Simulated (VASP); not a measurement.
Consider the following.

```
CELL_PARAMETERS angstrom
     -0.01060     4.36027     4.34368
      4.36027    -0.01060     4.34368
      2.17484     2.17484     0.00000
ATOMIC_POSITIONS crystal
  V  0.00000 0.00000 0.00000
  N  0.24241 0.24241 0.51517
  N  0.23714 0.76286 0.50000
  N  0.76286 0.23714 0.50000
  N  0.75759 0.75759 0.48483
  Sc 0.00000 0.50000 0.00000
  Sc 0.50000 0.00000 0.00000
  Sc 0.50000 0.50000 0.00000
```

These are PBEsol GGA, VASP's PBE PAW potentials (set 64) (plane waves; VASP 6.6.1) values and carry that method's errors. Settings: 520 eV cut-off, 7×7×14 Γ-centred mesh, tetrahedra with Blöchl corrections, potentials V_sv N Sc_sv.

Question: Tabulate the total density of states (states/eV per cell) against energy (eV; zero at the valence-band maximum or, without a gap, the Fermi level).

Answer: 
```
E (eV) | DOS (states/eV)
    -9.98 |  0.00
    -9.67 |  0.00
    -9.27 |  0.00
    -8.96 |  0.00
    -8.55 |  0.00
    -8.25 |  0.00
    -7.94 |  0.00
    -7.54 |  0.00
    -7.23 |  0.00
    -6.92 |  0.03
    -6.52 | ## 0.69
    -6.21 | ##### 1.59
    -5.80 | ########### 3.75
    -5.50 | ############ 4.11
    -5.19 | ############## 4.61
    -4.79 | ############## 4.82
    -4.48 | ##################### 7.09
    -4.07 | ############################## 10.1
    -3.77 | ############################## 10.1
    -3.46 | ######################### 8.33
    -3.06 | ############### 5.08
    -2.75 | ################ 5.27
    -2.44 | ########## 3.42
    -2.04 | ### 1.15
    -1.73 | ## 0.58
    -1.32 | ## 0.56
    -1.02 | ## 0.74
    -0.71 | ### 1.14
    -0.31 | ######## 2.56
     0.00 | ######### 2.96
     0.41 | ########## 3.46
     0.71 | ################# 5.81
     1.02 | ## 0.53
     1.42 | #### 1.32
     1.73 | ############# 4.22
```
The table stops at 1.73 eV because the run held only 39 bands (for 66 electrons), too few to give the full density of states higher up.
Within 2 eV below the Fermi level the largest weight inside VASP's projection spheres is V d, then N p.

The structure was generated: Sc3VN4 was put into an ordered model structure (Cmmm), which need not be its known phase. It was relaxed first. The run is not spin-polarised, so no magnetic state was tried.
